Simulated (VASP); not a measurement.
VASP runs on PbI₂ (space group P6_3mc) share one base input (PBEsol GGA, plane waves, VASP's PBE PAW potentials (set 64)) and change the settings named in each case.

**KPOINTS**
```
Automatic mesh
0
Gamma
4 4 1
0 0 0
```

POSCAR:
```
PbI2
1
    4.6178400000     0.0000000000     0.0000000000
   -2.3089200000     3.9991670000     0.0000000000
    0.0000000000     0.0000000000    14.5512300000
Pb I
2 4
Direct
  0.6666670000   0.3333330000   0.5001000000
  0.3333330000   0.6666670000   0.0001000000
  0.6666670000   0.3333330000   0.8713500000
  0.3333330000   0.6666670000   0.3713500000
  0.0000000000   0.0000000000   0.1285500000
  0.0000000000   0.0000000000   0.6285500000
```

### INCAR
```
SYSTEM = PbI2
PREC = Accurate
ENCUT = 300
EDIFF = 1E-6
NELM = 100
ALGO = Normal
LREAL = .FALSE.
LASPH = .TRUE.
ISMEAR = 0
SIGMA = 0.01
GGA = PS
LMAXMIX = 4
LWAVE = .FALSE.
LCHARG = .FALSE.
ISIF = 2
```

POTCAR, in this order: Pb_d I (PBE.64 set). Program: vasp_std.

```json
[
 {"change": "base run", "E(σ→0) (eV/atom)": "-3.1041", "pressure (GPa)": "-1.08"},
 {"change": "GGA removed, POTCAR Pb_d I (LDA.64 set)", "E(σ→0) (eV/atom)": "-3.3161", "pressure (GPa)": "(withheld)"},
 {"change": "GGA_COMPAT = .FALSE., LNONCOLLINEAR = .TRUE., LSORBIT = .TRUE., MAGMOM = 0.0 0.0 0.0 0.0 0.0 0.0 0.0 0.0 0.0 0.0 0.0 0.0 0.0 0.0 0.0 0.0 0.0 0.0, program vasp_ncl", "E(σ→0) (eV/atom)": "-3.3251", "pressure (GPa)": "-1.06"},
 {"change": "KPOINTS 3×3×1 Γ-centred mesh", "E(σ→0) (eV/atom)": "-3.1014", "pressure (GPa)": "-1.10"}
]
```

Task: Some entries are withheld; supply them.

Result: 
- GGA removed, POTCAR Pb_d I (LDA.64 set), pressure (GPa): -2.06

Energies of different potentials or functionals have different zeros.  Unless said otherwise, spin-orbit coupling is left out, though it shifts the bands of the heavy elements here. At 300 eV the pressure can carry a Pulay error.

Left out are runs that ran out of time, are held back, or changed the cell or the kind of run, fixed moments of cells without a moment, rows past the twelfth, gaps on odd meshes, pressures of charged cells and columns that move by less than the noise.

The structure comes from a computed database's PbI2 entry (P6_3mc); how it stands against other phases isn't given here. The cell was not relaxed at this level.
